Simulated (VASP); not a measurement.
Given:

```yaml
crystal:
  lattice:
    - [1.33565, -2.31342, 0.00000]
    - [1.33565, 2.31342, 0.00000]
    - [0.00000, 0.00000, 4.85334]
  atoms:
    - { symbol: Zn, position: [0.29590, 0.62923, 0.25000] }
    - { symbol: Zn, position: [0.66667, 0.33333, 0.75000] }
```

Calculation: PBE GGA, VASP's PBE PAW potentials (set 64) (plane waves; VASP). Numerical set-up: 480 eV cut-off, 14×14×8 Γ-centred mesh, first-order Methfessel-Paxton smearing of 0.10 eV, potentials Zn.

### Question
Which forces act on the atoms, in eV/Å?

### Answer

| atom | Fx | Fy | Fz |
|---|---|---|---|
| Zn1 | 0.059 | -0.007 | 0.000 |
| Zn2 | -0.059 | 0.007 | 0.000 |

### Question
Give the stress tensor in GPa (positive for a compressed cell).

### Answer

```
0.72  0.09  0.00
0.09  0.67  0.00
0.00  0.00  0.47
```
The pressure is its mean diagonal, 0.62 GPa.

The compound is Zn in the hcp structure. This cell was strained or had an atom moved on purpose.
